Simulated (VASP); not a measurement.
VASP runs on Ba₂ZrO₄ (space group I4/mmm) share one base input (PBEsol GGA, plane waves, VASP's PBE PAW potentials (set 64)) and change the settings named in each case.

POSCAR:
```
Ba2ZrO4
13.556640
 -0.1550362037   0.1550362037   0.5000000000
  0.1550362037  -0.1550362037   0.5000000000
  0.1550362037   0.1550362037  -0.5000000000
Ba Zr O
2 1 4
Cartesian
  0.0000000000  -0.0000000000   0.6471700000
 -0.0000000000   0.0000000000   0.3528300000
  0.0000000000   0.0000000000   0.0000000000
  0.0000000000  -0.0000000000   0.8436200000
  0.0000000000  -0.0000000000   0.1563800000
  0.0000000000   0.1550362037   0.0000000000
  0.1550362037   0.0000000000   0.0000000000
```

KPOINTS:
```
K-points
0
G
 6 6 6
0 0 0
```

INCAR:
```
! general
SYSTEM  = Ba2ZrO4
PREC    = Accurate
ENCUT   = 400
LREAL   = F   ! projection in real space or not
LASPH   = T

! electronic loop
EDIFF   = 1E-6   ! SCF stop (eV)
NELM    = 100
ALGO    = Normal   ! blocked Davidson
LMAXMIX = 4   ! l cut-off of mixed one-centre charges

! smearing
ISMEAR  = 0
SIGMA   = 0.01   ! width (eV)

! functional
GGA     = PS   ! PBEsol

! ions
ISIF    = 2   ! forces and stress, cell fixed

! output
LWAVE   = F
LCHARG  = F
```

POTCAR, in this order: Ba_sv Zr_sv O (PBE.64 set). Program: vasp_std.

| change | E(σ→0) (eV/atom) | pressure (GPa) |
|---|---|---|
| base run | -8.0343 | -5.73 |
| GGA removed, POTCAR Ba_sv Zr_sv O (LDA.64 set) | -8.4298 | -8.65 |
| GGA_COMPAT = .FALSE., LNONCOLLINEAR = .TRUE., LSORBIT = .TRUE., MAGMOM = 0.0 0.0 0.0 0.0 0.0 0.0 0.0 0.0 0.0 0.0 0.0 0.0 0.0 0.0 0.0 0.0 0.0 0.0 0.0 0.0 0.0, program vasp_ncl | -8.0995 | -5.74 |
| KPOINTS 3×3×3 Γ-centred mesh | -8.0280 | -5.67 |
| LDAU = .TRUE., LDAUJ = 0 0 0, LDAUL = -1 2 -1, LDAUTYPE = 2, LDAUU = 0 1.0 0 | -7.9477 | -5.11 |
 Energies of different potentials or functionals have different zeros.   At this cut-off the pressure may carry a Pulay error.

The structure comes from a computed database's Ba2ZrO4 entry (I4/mmm); how it stands against other phases isn't given here. The cell was not relaxed at this level.
